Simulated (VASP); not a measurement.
All values below come from PBE GGA, VASP's PBE PAW potentials (set 64) (plane waves; VASP).

A VASP calculation is set up with these files.

### POSCAR
```
In2Au
1
    0.0000000000     3.2879900000     3.2879900000
    3.2879900000     0.0000000000     3.2879900000
    3.2879900000     3.2879900000     0.0000000000
In Au
2 1
Direct
  0.7500000000   0.7500000000   0.7500000000
  0.2500000000   0.2500000000   0.2500000000
  0.0000000000   0.0000000000   0.0000000000
```

### INCAR
```
NELM  =  100
SYSTEM  =  In2Au
ISMEAR  =  1
ISIF  =  2
ALGO  =  Normal   ! blocked Davidson
LASPH  =  .TRUE.   ! aspherical one-centre terms
GGA  =  PE   ! PBE
LREAL  =  .FALSE.
LWAVE  =  .FALSE.
LCHARG  =  .FALSE.
SIGMA  =  0.1   ! width (eV)
PREC  =  Accurate
ENCUT  =  400   ! plane-wave cut-off (eV)
EDIFF  =  1E-6
LMAXMIX  =  6
```

KPOINTS:
```
Automatic mesh
0
Gamma
6 6 6
0 0 0
```

POTCAR, in this order: In_d Au (PBE.64 set). Program: vasp_std.

Output

### OSZICAR
```
       N       E                     dE             d eps       ncg     rms          rms(c)
DAV:   1     0.307676385162E+03    0.30768E+03   -0.15730E+04   712   0.182E+03
DAV:   2     0.152298959589E+02   -0.29245E+03   -0.28554E+03   746   0.437E+02
DAV:   3    -0.902212697414E+01   -0.24252E+02   -0.24090E+02   864   0.152E+02
DAV:   4    -0.962232573521E+01   -0.60020E+00   -0.59936E+00   838   0.256E+01
DAV:   5    -0.965238863008E+01   -0.30063E-01   -0.30062E-01  1124   0.472E+00    0.771E+00
DAV:   6    -0.910063826498E+01    0.55175E+00   -0.29689E+00   754   0.137E+01    0.460E+00
DAV:   7    -0.906406414114E+01    0.36574E-01   -0.16218E-01   862   0.451E+00    0.259E+00
DAV:   8    -0.905226777899E+01    0.11796E-01   -0.45523E-02   910   0.262E+00    0.257E-01
DAV:   9    -0.905106937542E+01    0.11984E-02   -0.82574E-03   970   0.127E+00    0.222E-01
DAV:  10    -0.905125269349E+01   -0.18332E-03   -0.73653E-04   822   0.291E-01    0.672E-02
DAV:  11    -0.905131610830E+01   -0.63415E-04   -0.52904E-05   890   0.488E-02    0.192E-02
DAV:  12    -0.905133134537E+01   -0.15237E-04   -0.20312E-05   680   0.304E-02    0.676E-03
DAV:  13    -0.905133291655E+01   -0.15712E-05   -0.38334E-06   696   0.167E-02    0.304E-03
DAV:  14    -0.905133288938E+01    0.27167E-07   -0.39164E-07   532   0.567E-03
   1 F= -.90513329E+01 E0= -.90504518E+01  d E =-.264338E-02
```

### OUTCAR
```
------------------------ aborting loop because EDIFF is reached ----------------------------------------
  FORCE on cell =-STRESS in cart. coord.  units (eV):
  Direction    XX          YY          ZZ          XY          YZ          ZX
  --------------------------------------------------------------------------------------
  Total        1.6204344      1.6204344      1.6204344     -0.0000000      0.0000000      0.0000000
  in kB       36.5191428     36.5191428     36.5191428     -0.0000000      0.0000000      0.0000000
  external PRESSURE =      36.5191428 kB  Pullay stress =       0.0000000 kB
  volume of cell :       71.09
      direct lattice vectors                 reciprocal lattice vectors
     0.000000000  3.287990000  3.287990000    -0.152068589  0.152068589  0.152068589
     3.287990000  0.000000000  3.287990000     0.152068589 -0.152068589  0.152068589
     3.287990000  3.287990000  0.000000000     0.152068589  0.152068589 -0.152068589
 POSITION                                       TOTAL-FORCE (eV/Angst)
 -----------------------------------------------------------------------------------
      4.93199      4.93199      4.93199        -0.000000     -0.000000     -0.000000
      1.64400      1.64400      1.64400         0.000000      0.000000      0.000000
      0.00000      0.00000      0.00000         0.000000      0.000000     -0.000000
 -----------------------------------------------------------------------------------
    total drift:                                0.000000     -0.000000      0.000000
  FREE ENERGIE OF THE ION-ELECTRON SYSTEM (eV)
  ---------------------------------------------------
  free  energy   TOTEN  =        -9.0513328894 eV

  energy  without entropy=       -9.0486895079  energy(sigma->0) =       -9.05045176
```
(Selected blocks of OUTCAR.)

The structure comes from a computed database's In2Au entry (Fm-3m); how it stands against other phases isn't given here. The cell was not relaxed at this level. The run is one of a series of settings (KPOINTS 6×6×6 Γ-centred mesh against the base run), some of them coarse on purpose. The electron count is odd and the run is not spin-polarised, which forces a metal.
